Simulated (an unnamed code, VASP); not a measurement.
**Cross-check of Te2Mo between VASP and the unnamed code**

Wanted: the spread between two codes on one cell, functional and k mesh. The cell is taken from a series of runs on this material, whose earlier steps may have relaxed, scaled, displaced or heated it; both programs get it as it stands.

Main program and level: unnamed code; plane waves, with VASP 6.6.1 beside it; PBEsol.

### 1. The structure

The cell holds 3 atoms: 1 Mo and 2 Te. Its edges and angles: a = 3.532 Å, b = 3.456 Å, c = 30.424 Å, α = 90.0°, β = 90.0°, γ = 120.7°. Vacuum lies along c.

Coordinates:

```cif
data_structure
_symmetry_space_group_name_H-M 'P 1'
_symmetry_Int_Tables_number 1
_cell_length_a 3.5325
_cell_length_b 3.4556
_cell_length_c 30.4240
_cell_angle_alpha 90.000
_cell_angle_beta 90.000
_cell_angle_gamma 120.739
_cell_volume 319.21
loop_
_atom_site_label
_atom_site_type_symbol
_atom_site_fract_x
_atom_site_fract_y
_atom_site_fract_z
_atom_site_occupancy
Mo1 Mo 0.00000 0.00000 0.32869 1
Te2 Te 0.33640 0.67279 0.38919 1
Te3 Te 0.66360 0.32721 0.26818 1
```

### 2. The unnamed code: zone-centre phonons, PBEsol

The unnamed code runs on its PAW soft_1 files.

Second derivatives magnify differences that forces hide, and they need a tight electronic threshold.

Input file input.yaml:

```yaml
crystal:
  lattice:
    - [3.5324909119, 0.0, 0.0]
    - [-1.7662454559, 2.9701231731, 0.0]
    - [0.0, 0.0, 30.424]
  atoms:
    - { symbol: Mo, position: [0.0, 0.0, 0.328687878] }
    - { symbol: Te, position: [0.3363955457, 0.6727910914, 0.3891929474] }
    - { symbol: Te, position: [0.6636044543, 0.3272089086, 0.2681828086] }
  periodic: [true, true, false]
kpoints:
  mp_grid: { grid: [15, 15, 1] }
hamiltonian:
  xc: pbesol
  pseudopotentials: { kind: paw, paw: { folder: soft_1 }, xc_functional: pbe }
scf:
  occupations: { method: methfessel_paxton, width: 0.2 }
output:
  eigenvalues: true
phonons:
  method: dfpt
```

Run with:

```
> dft run input.yaml --threads 4 --pin off --max-ram 16384MiB --backend cpu --events-out ev --progress --plain --runs-dir out
```

Numbers of over 12 decimals in the logs are rounded to 6 here.

The program printed:

```text
Warning: crystal.symmetry: narrowed to the stabiliser of the run's FFT grids — unitary ops 4 → 2. A phonons.method: dfpt run fills in the rows of the dynamical matrix that it does not solve by its symmetry operations, which is exact only for operations that map its FFT grids onto themselves: filled in by any other, the frequencies could depend on the order in which like atoms are typed, or, by more than the grids' own error, on where the crystal sits among the grids' points. Excluded: 2 operations. The run can therefore solve more perturbations, solve them on more k-points, or both, and cost more. [rest of the remark cut]
Engine: dft, aarch64-unknown-linux-gnu
Pseudopotentials: kind: paw
Pseudopotential: Mo, paw, valence charge 14, recommended cutoff 420 eV (normal), soft_1/Mo.paw
Pseudopotential: Te, paw, valence charge 16, recommended cutoff 420 eV (normal), soft_1/Te.paw
Functional definition: PBEsol
  exchange = pbesol_x
  correlation = pbesol_c
Crystal: 3 atoms, lattice volume = 319.207 Å³
Basis set: ecut = 420 eV, 6209 PW (Γ), exchange–correlation on 48×48×432 points (8 copies of the dense FFT grid, shifted against one another)
Bands: 28, of which v1, the nominal top of the filled ones, is band 23 counted from 1 (22 counted from 0)
Symmetry: 4 space group operations
k-points: 64 of 225 (irreducible under 2 space group operations, time reversal used)
Non-local potential: Mo, projectors of the file, l = 0: 3, l = 1: 2, l = 2: 2, l = 3: 1
Non-local potential: Te, projectors of the file, l = 0: 2, l = 1: 2, l = 2: 2, l = 3: 1
PAW form: soft (Blöchl's): semilocal exchange-correlation on the pseudo side does not see the compensation charge
PAW frozen core: Mo, regenerated for the run's functional, and the local potential with it (the file was generated under x = pbe(κ = 0.804, μ = 0.219515), c = pbe(β = 0.066725))
PAW frozen core: Te, regenerated for the run's functional, and the local potential with it (the file was generated under x = pbe(κ = 0.804, μ = 0.219515), c = pbe(β = 0.066725))
PAW one-centre angular grid: Mo, 590 points (default); XC on 64 Gauss nodes
PAW one-centre angular grid: Te, 590 points (default); XC on 64 Gauss nodes
Initial density: superposition of atomic densities (neutral atoms: chi_scale 0, normalization atom)
Initial wavefunctions: pseudopotential atomic-orbital guess
Functional: x = pbesol(κ = 0.804, μ = 0.123457), c = pbesol(β = 0.046)
SCF iter   1: F=—  HF=-18701.686664 eV  |F-HF|=—  |Δ(HF+E_count)|=         —  Δρ=2.40e-2  dr2=2.52e0  ethr=3.10e-3  ⟨swp⟩=15.4  Hψ=13835  notcnv=0
preconditioner: auto → LDOS  [metal: Δε(μ)=0.034 eV  Ē_g=7.665 eV  σ=0.200 eV  W_gap=0.14  n_scr=18 (ndim 8)  ℏωp=8.8 eV  f_vac=0.737  D(μ)=1.12/eV (n_scr^D=6)  β→1.0]
SCF iter   2: F=—  HF=-18701.396970 eV  |F-HF|=—  |Δ(HF+E_count)|=   2.90e-1  S|Δr|=    0.00e0  Δρ=1.98e-2  dr2=1.72e0  ethr=3.10e-3  ⟨swp⟩=4.1  Hψ=5039  notcnv=0
SCF iter   3: F=—  HF=-18700.968411 eV  |F-HF|=—  |Δ(HF+E_count)|=   4.29e-1  S|Δr|=    0.00e0  Δρ=3.62e-3  dr2=6.85e-2  ethr=3.10e-3  ⟨swp⟩=3.9  Hψ=4741  notcnv=0  defer=1
SCF iter   4: F=—  HF=-18700.955207 eV  |F-HF|=—  |Δ(HF+E_count)|=   1.32e-2  S|Δr|=    0.00e0  Δρ=6.52e-4  dr2=2.18e-3  ethr=1.49e-4  ⟨swp⟩=3.0  Hψ=3468  notcnv=0  defer=2
SCF iter   5: F=—  HF=-18700.954761 eV  |F-HF|=—  |Δ(HF+E_count)|=   4.46e-4  S|Δr|=    0.00e0  Δρ=2.37e-4  dr2=4.24e-4  ethr=4.73e-6  ⟨swp⟩=4.0  Hψ=4534  notcnv=0  defer=2
SCF iter   6: F=—  HF=-18700.954742 eV  |F-HF|=—  |Δ(HF+E_count)|=   1.93e-5  S|Δr|=    0.00e0  Δρ=5.56e-5  dr2=6.04e-6  ethr=9.21e-7  ⟨swp⟩=3.3  Hψ=3558  notcnv=0  defer=2
SCF iter   7: F=—  HF=-18700.954750 eV  |F-HF|=—  |Δ(HF+E_count)|=   8.28e-6  S|Δr|=    0.00e0  Δρ=1.16e-5  dr2=4.51e-7  ethr=1.31e-8  ⟨swp⟩=4.3  Hψ=4319  notcnv=0  defer=2
SCF iter   8: F=—  HF=-18700.954841 eV  |F-HF|=—  |Δ(HF+E_count)|=   9.11e-5  S|Δr|=    0.00e0  Δρ=2.14e-6  dr2=1.61e-8  ethr=9.81e-10  ⟨swp⟩=4.0  Hψ=4064  notcnv=0  defer=2
SCF iter   9: F=—  HF=-18700.954841 eV  |F-HF|=—  |Δ(HF+E_count)|=   3.83e-8  S|Δr|=    0.00e0  Δρ=5.33e-7  dr2=2.39e-9  ethr=3.51e-11  ⟨swp⟩=3.8  Hψ=4266  notcnv=0  defer=2
SCF iter  10: F=—  HF=-18700.954841 eV  |F-HF|=—  |Δ(HF+E_count)|=   3.22e-9  S|Δr|=    0.00e0  Δρ=1.42e-7  dr2=1.16e-10  ethr=5.20e-12  ⟨swp⟩=3.9  Hψ=4002  notcnv=0  defer=2
SCF iter  11: F=-18700.954841 eV  HF=-18700.954841 eV  |F-HF|=1.38e-10  |Δ(HF+E_count)|=   1.45e-9  S|Δr|=    0.00e0  Δρ=4.22e-8  dr2=6.43e-12  ethr=1.00e-12  ⟨swp⟩=17.3  Hψ=15083  notcnv=0
SCF 1 converged in 11 iterations: F = -18700.954841 eV  dr2 = 6.43e-12
  greatest PAW one-centre occupation: 0.998 electrons in one spin orbital (limit 2), on the Mo atom at site 0 (counted from 0), in its partial waves of l = 0
DFPT response loops at Γ: preconditioner auto → none (partly filled bands, converged f_vac=0.742); β = 0.50; Broyden in place of MSR1
SCF converged after 11 iterations
Stability not checked: this state was not tested for a lower state beside it, because cold or Methfessel-Paxton smearing, or corrected tetrahedra, fill the levels in a way that the test cannot read (fill_not_monotonic; see scf.lower_state_search)
Free energy (F): -18700.954841 eV
Harris-Foulkes:  -18700.954841 eV  (|F-HF|=1.38e-10)
Internal energy: -18700.957757 eV  (E = F + TS)
E sigma→0 (E₀):  -18700.955570 eV
Entropy (-TS):   0.002916 eV (0.972 meV/atom)
Fermi energy:    -4.250519 eV
--- Per-component energies (eV) ---
  E_band       = -1363.759075
  E_kinetic    = 768.252265
  E_local      = -108692.483844  (includes V_loc(G=0)·N_el)
  E_nonlocal   = 289.021406
  E_hartree    = 53824.807770
  E_xc         = -418.062352
  E_vxc        = -422.784108  (∫ρ·V_xc dr)
  E_paw        = -12342.922054  (= ΣΔE_a)
  E_vpaw       = -955.380301  (= ΣTr[D̂ρ^β])
  E_aug_tail   = 0.000219  (compensation charges beyond the density's cutoff)
  E_ewald      = 47869.469910
  E_core_change = 0.958922  (= ΣΔE_core)
  E_smearing   = 0.002916  (= −TS)
  E_closure    = -0.000000  (closes the sum)
  Σ components = -18700.954841   (vs F -18700.954841, Δ=0.00e0)
--- Band table (eV; the first three rows and the last of 64) ---
  k-point 0: bands = [... 19 lower, -6.6788, -5.6117, -5.1703, -4.9554, -2.9393, -2.6653, -0.6660, -0.6642, ... 1 higher]
  k-point 1: bands = [... 19 lower, -6.4643, -5.6208, -5.2654, -5.0582, -2.9828, -2.9137, -0.9832 (-0.9832°), -0.7894, ... 1 higher]
  k-point 2: bands = [... 19 lower, -6.3244, -5.7958, -5.4683, -5.2938, -3.5049, -2.9116, -1.8115, -1.0375, ... 1 higher]
  k-point 63: bands = [... 19 lower, -7.8171, -7.5816, -6.7362, -4.4867, -4.1349, -3.2747, -2.8994, -1.2399, ... 1 higher]
  ° read free of the cell's end (the report's vacuum.weakly_bound_levels)
--- Phonons (Γ-DFPT): 9 representative perturbations + reference, on 64 of 225 k-points (Σ response iterations 37) ---
  ASR residual: 1.189e-4 → 0.000e0 eV/Å²; symmetrization residual: 5.510e-5 eV/Å²
  The last average, over the group as it would stand without the narrowing to the FFT grids, took up to 5.969e-6 eV/Å² of the zone centre's force constants
  ASR residual per site (eV/Å²): 1.19e-4 8.14e-5 8.96e-5
  Γ frequencies (cm⁻¹): 0.00 0.00 0.00 111.66 113.13 160.71 171.46 179.38 250.76
  non-analytic LO–TO correction: not included (Born effective charges unavailable; polar crystals: no LO–TO splitting at Γ)
```

Elapsed: 2.9 min, on 4 threads of Arm Neoverse V1, shared host; peak memory 2.1 GiB.

In the SCF lines HF is the Harris–Foulkes energy and dr2 the Hartree energy of the density residual, in eV; the loop may stop once dr2 is under the threshold and the program's other checks hold. Hψ counts applications of the Hamiltonian.

(Part 1 of 2 ends here.)

[Lines on the potential files, build, host, timing and source positions are cut from VASP's logs without a mark.]

[Logs are printed without paths, hosts, clocks, repeated set-up lines and the standing remarks that a program may print on its own settings, such as how far it seeks lower states.]

[Hosts, paths, dates, database ids (printed as entryN), source tags and the programs' standing remarks are cut or masked in the printed files.]

[VASP runs that did not converge can be left out without a line of their own.]
